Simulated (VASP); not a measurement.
VASP input:

File POSCAR:
```
ZrSe2
1
    1.8850000000    -3.2649160000     0.0000000000
    1.8850000000     3.2649160000     0.0000000000
    0.0000000000     0.0000000000     6.1400000000
Zr Se
1 2
Direct
  0.0000000000   0.0000000000   0.0000000000
  0.3333330000   0.6666670000   0.2550000000
  0.6666670000   0.3333330000   0.7450000000
```

INCAR:
```
SYSTEM = ZrSe2
PREC = Accurate
ENCUT = 400
EDIFF = 1E-6
NELM = 100
ALGO = Normal
LREAL = .FALSE.
LASPH = .TRUE.
ISMEAR = 0
SIGMA = 0.05
GGA = PE
LMAXMIX = 4
LWAVE = .FALSE.
LCHARG = .FALSE.
ISIF = 2
```

File KPOINTS:
```
Automatic mesh
0
Gamma
6 6 4
0 0 0
```

POTCAR, in this order: Zr_sv Se (PBE.64 set). Program: vasp_gam.

Output of the run:

standard output:
```
 POSCAR found type information on POSCAR ZrSe
 POSCAR found :  2 types and       3 ions
 Reading from existing POTCAR
 Reading from existing POTCAR
 LDA part: xc-table for (Slater+PW92), standard interpolation

 -----------------------------------------------------------------------------
|                                                                             |
|     EEEEEEE  RRRRRR   RRRRRR   OOOOOOO  RRRRRR      ###     ###     ###     |
|     E        R     R  R     R  O     O  R     R     ###     ###     ###     |
|     E        R     R  R     R  O     O  R     R     ###     ###     ###     |
|     EEEEE    RRRRRR   RRRRRR   O     O  RRRRRR       #       #       #      |
|     E        R   R    R   R    O     O  R   R                               |
|     E        R    R   R    R   O     O  R    R      ###     ###     ###     |
|     EEEEEEE  R     R  R     R  OOOOOOO  R     R     ###     ###     ###     |
|                                                                             |
|     You are using the Gamma-point-only version with more than one           |
|     k-point or some other non-Gamma k-point.                                |
|                                                                             |
|       ---->  I REFUSE TO CONTINUE WITH THIS SICK JOB ... BYE!!! <----       |
|                                                                             |
 -----------------------------------------------------------------------------
```

Read input and log: which fault does this run have?
(A) the Γ-only program was given a k-mesh
(B) selective dynamics freezes every atom
(C) Methfessel-Paxton smearing was used on a material with a gap
(D) ALGO = VeryFast starts from random orbitals with almost no delay (NELMDL = -1)

A, the Γ-only program was given a k-mesh. VASP stops with an error: You are using the Gamma-point-only version with more than one k-point or some other non-Gamma k-point. ----> I REFUSE TO CONTINUE WITH THIS SICK JOB ... BYE!!! <----

To mend it, run vasp_std.

The mended run (PBE GGA, plane waves, VASP's PBE PAW potentials (set 64)) converges, and its OSZICAR ends with
```
   1 F= -.19538832E+02 E0= -.19538831E+02  d E =-.169023E-05
```

The compound is ZrSe2 in the 1T layered structure. The cell was not relaxed at this level.
